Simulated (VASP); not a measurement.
# Hg3Pd (Pm-3m) in VASP: a series of runs

The runs below take Hg3Pd through single point, with PBEsol.

All numbers are computed with VASP 6.6.1; they aren't measurements. Logs are shortened: lines on timing, memory, paths and dates and some standing lists are left out, and cuts for length are marked.

## (1) The cell of the first run

Symmetry: Pm-3m, No. 221, cubic system. Conventional cell: a = 4.235 Å, b = 4.235 Å, c = 4.235 Å, α = 90.00°, β = 90.00°, γ = 90.00°. Within 3.9 Å of Pd (site symmetry m-3m) lie 12 Hg at 2.99 Å. Within 3.9 Å of Hg (site symmetry 4/mmm) lie 4 Pd at 2.99 Å and 8 Hg at 2.99 Å.

## (2) Single point, PBEsol

File INCAR:

```
SYSTEM = Hg3Pd
PREC = Accurate
ENCUT = 500
EDIFF = 1E-6
ISMEAR = -1
SIGMA = 0.1
LREAL = .False.
LASPH = .True.
NELM = 120
ALGO = Normal
ISIF = 2
LWAVE = .False.
LCHARG = .False.
GGA = PS
NBANDS = 31
GGA_COMPAT = .False.
```

File KPOINTS:

```
regular mesh
0
Gamma
  5 5 5
  0 0 0
```

File POSCAR:

```
Hg3Pd
1.0
    4.2349254272      0.0000000000      0.0000000000
    0.0000000000      4.2349254272      0.0000000000
    0.0000000000      0.0000000000      4.2349254272
Pd Hg
1 3
Direct
    0.0000000000      0.0000000000      0.0000000000
    0.0000000000      0.5000000000      0.5000000000
    0.5000000000      0.0000000000      0.5000000000
    0.5000000000      0.5000000000      0.0000000000
```

Potentials or basis: VASP PAW PBE potentials, release 64 (Pd, Hg).

Command:

```console
cat potpaw_PBE.64/Pd/POTCAR potpaw_PBE.64/Hg/POTCAR > POTCAR
mpirun -np 1 vasp_std > vasp.out
```

OUTCAR:

```text
SYSTEM = Hg3Pd
   PREC = Accurate
   ENCUT = 500
   EDIFF = 1E-6
   ISMEAR = -1
   LREAL = .False.
   LASPH = .True.
   NELM = 120
   ISIF = 2
   GGA = PS

 ion  position               nearest neighbor table
   1  0.000  0.000  0.000-   2 2.99   3 2.99   4 2.99   2 2.99   3 2.99   2 2.99   4 2.99   2 2.99
                             3 2.99   4 2.99   3 2.99   4 2.99
   2  0.000  0.500  0.500-   1 2.99   3 2.99   4 2.99   1 2.99   4 2.99   1 2.99   3 2.99   1 2.99
                             3 2.99   4 2.99   4 2.99   3 2.99
   3  0.500  0.000  0.500-   1 2.99   2 2.99   4 2.99   1 2.99   4 2.99   2 2.99   4 2.99   4 2.99
                             1 2.99   2 2.99   1 2.99   2 2.99
   4  0.500  0.500  0.000-   1 2.99   2 2.99   3 2.99   2 2.99   3 2.99   1 2.99   3 2.99   3 2.99
                             1 2.99   2 2.99   2 2.99   1 2.99

  LATTYP: Found a simple cubic cell.
 ALAT       =     4.2349254272

  Lattice vectors:

 A1 = (   4.2349254272,   0.0000000000,   0.0000000000)
 A2 = (   0.0000000000,   4.2349254272,   0.0000000000)
 A3 = (   0.0000000000,   0.0000000000,   4.2349254272)

Analysis of symmetry for initial positions (statically):
=====================================================================
 Subroutine PRICEL returns:
 Original cell was already a primitive cell.

 Routine SETGRP: Setting up the symmetry group for a
 simple cubic supercell.

 Subroutine GETGRP returns: Found 48 space group operations
 (whereof 48 operations were pure point group operations)
 out of a pool of 48 trial point group operations.

The static configuration has the point symmetry O_h .

Analysis of symmetry for dynamics (positions and initial velocities):
=====================================================================
 Subroutine PRICEL returns:
 Original cell was already a primitive cell.

 Routine SETGRP: Setting up the symmetry group for a
 simple cubic supercell.

 Subroutine GETGRP returns: Found 48 space group operations
 (whereof 48 operations were pure point group operations)
 out of a pool of 48 trial point group operations.

The dynamic configuration has the point symmetry O_h .

 Subroutine INISYM returns: Found 48 space group operations
 (whereof 48 operations are pure point group operations),
 and found     1 'primitive' translations

----------------------------------------------------------------------------------------

                                     Primitive cell

  volume of cell :      75.9517

  direct lattice vectors                    reciprocal lattice vectors
     4.234925427  0.000000000  0.000000000     0.236131667  0.000000000  0.000000000
     0.000000000  4.234925427  0.000000000     0.000000000  0.236131667  0.000000000
     0.000000000  0.000000000  4.234925427     0.000000000  0.000000000  0.236131667

  length of vectors
     4.234925427  4.234925427  4.234925427     0.236131667  0.236131667  0.236131667

  position of ions in fractional coordinates (direct lattice)
     0.000000000  0.000000000  0.000000000
     0.000000000  0.500000000  0.500000000
     0.500000000  0.000000000  0.500000000
     0.500000000  0.500000000  0.000000000

  ion indices of the primitive-cell ions
   primitive index   ion index
                 1           1
                 2           2
                 3           3
                 4           4

----------------------------------------------------------------------------------------

 KPOINTS: regular mesh

Automatic generation of k-mesh.
 Grid dimensions read from file:
 generate k-points for:    5    5    5

 Generating k-lattice:

  Cartesian coordinates                     Fractional coordinates (reciprocal lattice)
     0.047226333  0.000000000  0.000000000     0.200000000  0.000000000  0.000000000
     0.000000000  0.047226333  0.000000000     0.000000000  0.200000000  0.000000000
     0.000000000  0.000000000  0.047226333     0.000000000  0.000000000  0.200000000

  Length of vectors
     0.047226333  0.047226333  0.047226333

  Shift w.r.t. Gamma in fractional coordinates (k-lattice)
     0.000000000  0.000000000  0.000000000

 Subroutine IBZKPT returns following result:
 ===========================================

 Found     10 irreducible k-points:

 Following reciprocal coordinates:
            Coordinates               Weight
  0.000000  0.000000  0.000000      1.000000
  0.200000  0.000000  0.000000      6.000000
  0.400000  0.000000  0.000000      6.000000
  0.200000  0.200000  0.000000     12.000000
  0.400000  0.200000  0.000000     24.000000
  0.400000  0.400000  0.000000     12.000000
  0.200000  0.200000  0.200000      8.000000
  0.400000  0.200000  0.200000     24.000000
  0.400000  0.400000  0.200000     24.000000
  0.400000  0.400000  0.400000      8.000000
   k-points           NKPTS =     10   k-points in BZ     NKDIM =     10   number of bands    NBANDS=     31
   number of dos      NEDOS =    301   number of ions     NIONS =      4
   total plane-waves  NPLWV =  32768
   dimension x,y,z NGX =    32 NGY =   32 NGZ =   32
   dimension x,y,z NGXF=    64 NGYF=   64 NGZF=   64
   ions per type =               1   3
   NGX,Y,Z   is equivalent  to a cutoff of  12.56, 12.56, 12.56 a.u.
   NGXF,Y,Z  is equivalent  to a cutoff of  25.12, 25.12, 25.12 a.u.
 SYSTEM =  Hg3Pd
   PREC   = accura    normal or accurate (medium, high low for compatibility)
   ISTART =      0    job   : 0-new  1-cont  2-samecut
   ICHARG =      2    charge: 1-file 2-atom 10-const
   ISPIN  =      1    spin polarized calculation?
   LNONCOLLINEAR =      F non collinear calculations
   LSORBIT =      F    spin-orbit coupling
   LASPH  =      T    aspherical Exc in radial PAW
   ENCUT  =  500.0 eV  36.75 Ry    6.06 a.u.   7.72  7.72  7.72*2*pi/ulx,y,z
   NELM   =    120;   NELMIN=  2; NELMDL= -5     # of ELM steps
   EDIFF  = 0.1E-05   stopping-criterion for ELM
   LREAL  =      F    real-space projection
   EDIFFG = 0.1E-04   stopping-criterion for IOM
   NSW    =      0    number of steps for IOM
   IBRION =     -1    ionic relax: 0-MD 1-quasi-New 2-CG
   NFREE  =      0    steps in history (QN), initial steepest desc. (CG)
   ISIF   =      2    stress and relaxation
   ISYM   =      2    0-nonsym 1-usesym 2-fastsym
   POTIM  = 0.5000    time-step for ionic-motion
   TEBEG  =    0.0;   TEEND  =   0.0 temperature during run
   PSTRESS=    0.0 pullay stress
   NELECT =      46.0000    total number of electrons
   NUPDOWN=      -1.0000    fix difference up-down
   EMIN   =  10.00;   EMAX   =-10.00  energy-range for DOS
   EFERMI =   0.00;   METHOD = LEGACY
   ISMEAR =    -1;   SIGMA  =   0.10  broadening in eV -4-tet -1-fermi 0-gaus
   EFERMI_NEDOS =   21; number of points for ismear=-14 and -15
   IALGO  =     38    algorithm
   IMIX   =      4    mixing-type and parameters
     AMIX     =   0.40;   BMIX     =  1.00
     AMIX_MAG =   1.60;   BMIX_MAG =  1.00
  volume/ion in A,a.u.               =      18.99       128.14
  Fermi-wavevector in a.u.,A,eV,Ry     =   1.385102  2.617463 26.102870  1.918507
  Thomas-Fermi vector in A             =   2.509544
   LORBIT       =      0    0 simple, 1 ext, 2 COOP (PROOUT), +10 PAW based schemes
   GGA     = PS    functional components
   LHFCALC =     F    Hartree Fock is set to
   AEXX    =    0.0000 exact exchange contribution
   IVDW    =     0    specifies the selected vdW correction
   LEPSILON=     F    determine dielectric tensor
   LRPA    =     F    only Hartree local field effects (RPA)
 non-spin polarized calculation
  energy-cutoff  :      500.00
  volume of cell :       75.95
 maximum number of plane-waves:      1947
 NGX is ok and might be reduce to    32
   NGX = 15   NGY = 15   NGZ = 15

 number of electron      46.0000006 magnetization

 Free energy of the ion-electron system (eV)
  ---------------------------------------------------
  ext. energy  EPLUGINS =         0.00000000
  ---------------------------------------------------
  free energy    TOTEN  =        -7.72913283 eV

  energy without entropy =       -7.64347470  energy(sigma->0) =       -7.68630377

 E-fermi :   5.1174     XC(G=0): -12.1811

 val. band max:        5.0726666254   @ k =   0.4000   0.2000   0.0000
 cond. band min:       5.2495226817   @ k =   0.4000   0.2000   0.2000
 fundamental gap:      0.1768560564
 Fermi energy:         5.1174292446

 k-point     1 :       0.0000    0.0000    0.0000
  band No.  band energies     occupation
      1      -5.2102      2.00000
      2      -3.8642      2.00000
      3      -3.6658      2.00000
      4      -3.6658      2.00000
      5      -3.6658      2.00000
      6      -3.3913      2.00000
[... 23 lines left out ...]
     30      13.0677      0.00000
     31      13.8468      0.00000

 k-point     2 :       0.2000    0.0000    0.0000
  band No.  band energies     occupation
      1      -4.8392      2.00000
      2      -3.6627      2.00000
      3      -3.5921      2.00000
      4      -3.4851      2.00000
      5      -3.4851      2.00000
      6      -3.2958      2.00000
[... 23 lines left out ...]
     30      12.4924      0.00000
     31      12.8408      0.00000

 k-point     3 :       0.4000    0.0000    0.0000
  band No.  band energies     occupation
      1      -4.0278      2.00000
      2      -3.4489      2.00000
      3      -3.3068      2.00000
      4      -2.9777      2.00000
      5      -2.9777      2.00000
      6      -2.8533      2.00000
[... 23 lines left out ...]
     30      11.9382      0.00000
     31      16.0680      0.00000

 k-point     4 :       0.2000    0.2000    0.0000
  band No.  band energies     occupation
      1      -4.5103      2.00000
      2      -3.4843      2.00000
      3      -3.4615      2.00000
      4      -3.3802      2.00000
      5      -3.3506      2.00000
      6      -3.1431      2.00000
[... 159 lines left out ...]
     30      13.6907      0.00000
     31      15.0558      0.00000

 k-point     9 :       0.4000    0.4000    0.2000
  band No.  band energies     occupation
      1      -3.6912      2.00000
      2      -3.3612      2.00000
      3      -3.2619      2.00000
      4      -3.1525      2.00000
      5      -2.7284      2.00000
      6      -2.6592      2.00000
[... 23 lines left out ...]
     30      15.6316      0.00000
     31      16.0180      0.00000

 k-point    10 :       0.4000    0.4000    0.4000
  band No.  band energies     occupation
      1      -3.8576      2.00000
      2      -3.6636      2.00000
      3      -3.6636      2.00000
      4      -3.4574      2.00000
      5      -2.6803      2.00000
      6      -2.6803      2.00000
[... 23 lines left out ...]
     30      17.8320      0.00000
     31      18.1438      0.00000

------------------------ aborting loop because EDIFF is reached ----------------------------------------

  FORCE on cell =-STRESS in cart. coord.  units (eV):
  Direction    XX          YY          ZZ          XY          YZ          ZX
  --------------------------------------------------------------------------------------
  -------------------------------------------------------------------------------------
  Total        0.3861969      0.3861969      0.3861969     -0.0000000     -0.0000000      0.0000000
  in kB        8.1467058      8.1467058      8.1467058     -0.0000000     -0.0000000      0.0000000
  external PRESSURE =       8.1467058 kB  Pullay stress =       0.0000000 kB

 VOLUME and BASIS-vectors are now :
 -----------------------------------------------------------------------------
  energy-cutoff  :      500.00
  volume of cell :       75.95
      direct lattice vectors                 reciprocal lattice vectors
     4.234925427  0.000000000  0.000000000     0.236131667  0.000000000  0.000000000
     0.000000000  4.234925427  0.000000000     0.000000000  0.236131667  0.000000000
     0.000000000  0.000000000  4.234925427     0.000000000  0.000000000  0.236131667

 POSITION                                       TOTAL-FORCE (eV/Angst)
 -----------------------------------------------------------------------------------
      0.00000      0.00000      0.00000         0.000000      0.000000      0.000000
      0.00000      2.11746      2.11746         0.000000      0.000000      0.000000
      2.11746      0.00000      2.11746         0.000000      0.000000      0.000000
      2.11746      2.11746      0.00000         0.000000      0.000000      0.000000
 -----------------------------------------------------------------------------------
    total drift:                                0.000000     -0.000000     -0.000000

  FREE ENERGIE OF THE ION-ELECTRON SYSTEM (eV)
  ---------------------------------------------------
  free  energy   TOTEN  =        -7.7291328341 eV

  energy  without entropy=       -7.6434746974  energy(sigma->0) =       -7.68630377
```

Wall time 23 s (1 thread of Intel Xeon (Emerald Rapids), shared host); peak memory 0.18 GiB.

What came out:

```yaml
Free_energy: -7.7291 eV
Pressure: 0.8 GPa
Band_gap_on_the_k_mesh: zero (bands 23 and 24 overlap by 2.57 eV)
```

Caveat: the PAW data sets were made with another functional, which shifts forces and pressure a little; spin-orbit coupling is left out, which moves the levels of the heavy elements.

## (3) Single point, PBEsol

This run uses another cell than the first one, of 19.18 Å³/atom.

INCAR, as its differences from that of step 2:

```diff
@@ -12,4 +12,6 @@
 LWAVE = .False.
-LCHARG = .False.
+LCHARG = .True.
 GGA = PS
+LELF = .True.
+LVHAR = .True.
 NBANDS = 31
```

File KPOINTS:

```
Automatic mesh
0
Gamma
  5 5 5
  0 0 0
```

File POSCAR:

```
Hg3Pd
1.0
    4.2489950502      0.0000000000      0.0000000000
    0.0000000000      4.2489950502      0.0000000000
    0.0000000000      0.0000000000      4.2489950502
Pd Hg
1 3
Direct
    0.0000000000      0.0000000000      0.0000000000
    0.0000000000      0.5000000000      0.5000000000
    0.5000000000      0.0000000000      0.5000000000
    0.5000000000      0.5000000000      0.0000000000
```

Potentials or basis: VASP PAW PBE potentials, release 64 (Pd, Hg).

Command:

```console
cat potpaw_PBE.64/Pd/POTCAR potpaw_PBE.64/Hg/POTCAR > POTCAR
mpirun -np 1 vasp_std > vasp.out
```

OUTCAR:

```text
SYSTEM = Hg3Pd
   PREC = Accurate
   ENCUT = 500
   EDIFF = 1E-6
   ISMEAR = -1
   LREAL = .False.
   LASPH = .True.
   NELM = 120
   ISIF = 2
   GGA = PS

 ion  position               nearest neighbor table
   1  0.000  0.000  0.000-   2 3.00   3 3.00   4 3.00   2 3.00   3 3.00   2 3.00   4 3.00   2 3.00
                             3 3.00   4 3.00   3 3.00   4 3.00
   2  0.000  0.500  0.500-   1 3.00   3 3.00   4 3.00   1 3.00   4 3.00   1 3.00   3 3.00   1 3.00
                             3 3.00   4 3.00   4 3.00   3 3.00
[... 527 lines left out ...]
  Direction    XX          YY          ZZ          XY          YZ          ZX
  --------------------------------------------------------------------------------------
  -------------------------------------------------------------------------------------
  Total       -0.0816276     -0.0816276     -0.0816276     -0.0000000      0.0000000      0.0000000
  in kB       -1.7048611     -1.7048611     -1.7048611     -0.0000000      0.0000000      0.0000000
  external PRESSURE =      -1.7048611 kB  Pullay stress =       0.0000000 kB

 VOLUME and BASIS-vectors are now :
 -----------------------------------------------------------------------------
  energy-cutoff  :      500.00
  volume of cell :       76.71
      direct lattice vectors                 reciprocal lattice vectors
     4.248995050  0.000000000  0.000000000     0.235349768  0.000000000  0.000000000
     0.000000000  4.248995050  0.000000000     0.000000000  0.235349768  0.000000000
     0.000000000  0.000000000  4.248995050     0.000000000  0.000000000  0.235349768

 POSITION                                       TOTAL-FORCE (eV/Angst)
 -----------------------------------------------------------------------------------
      0.00000      0.00000      0.00000         0.000000      0.000000      0.000000
      0.00000      2.12450      2.12450         0.000000      0.000000      0.000000
      2.12450      0.00000      2.12450         0.000000      0.000000      0.000000
      2.12450      2.12450      0.00000         0.000000      0.000000      0.000000
 -----------------------------------------------------------------------------------
    total drift:                                0.000000     -0.000000     -0.000000

  FREE ENERGIE OF THE ION-ELECTRON SYSTEM (eV)
  ---------------------------------------------------
  free  energy   TOTEN  =        -7.7310758630 eV

  energy  without entropy=       -7.6436042315  energy(sigma->0) =       -7.68734005
```

OSZICAR:

```text
N       E                     dE             d eps       ncg     rms          rms(c)
DAV:   1     0.373479456388E+03    0.37348E+03   -0.22685E+04   620   0.142E+03
DAV:   2     0.178986766866E+01   -0.37169E+03   -0.35206E+03   655   0.381E+02
DAV:   3    -0.847292853536E+01   -0.10263E+02   -0.10176E+02   711   0.722E+01
DAV:   4    -0.852910233832E+01   -0.56174E-01   -0.56159E-01   648   0.467E+00
DAV:   5    -0.852985990391E+01   -0.75757E-03   -0.75755E-03   746   0.604E-01    0.116E+01
DAV:   6    -0.787809521315E+01    0.65176E+00   -0.28347E+00   698   0.172E+01    0.102E+01
DAV:   7    -0.777301013351E+01    0.10509E+00   -0.87123E-01   641   0.600E+00    0.548E+00
DAV:   8    -0.773452442856E+01    0.38486E-01   -0.15875E-01   676   0.321E+00    0.179E+00
DAV:   9    -0.773121390067E+01    0.33105E-02   -0.20922E-02   676   0.147E+00    0.205E-01
DAV:  10    -0.773107288697E+01    0.14101E-03   -0.53464E-04   720   0.143E-01    0.108E-01
DAV:  11    -0.773107638988E+01   -0.35029E-05   -0.75294E-05   690   0.663E-02    0.107E-02
DAV:  12    -0.773107538370E+01    0.10062E-05   -0.59703E-06   635   0.196E-02    0.489E-03
DAV:  13    -0.773107586295E+01   -0.47925E-06   -0.72564E-07   394   0.673E-03
   1 F= -.77310759E+01 E0= -.76873400E+01  d E =-.874716E-01
```

Run time: 22 s. Hardware: 1 thread of Intel Xeon 8481C, shared host; peak memory 0.18 GiB.

What came out:

* Free energy: -7.7311 eV
* Pressure: -0.2 GPa
* Band gap on the k mesh: zero (bands 23 and 24 overlap by 2.50 eV)

Caveat: the PAW data sets were made with another functional, which shifts forces and pressure a little; spin-orbit coupling is left out, which moves the levels of the heavy elements.

The gap in the log of VASP goes by the Fermi energy; the results here count the filled bands.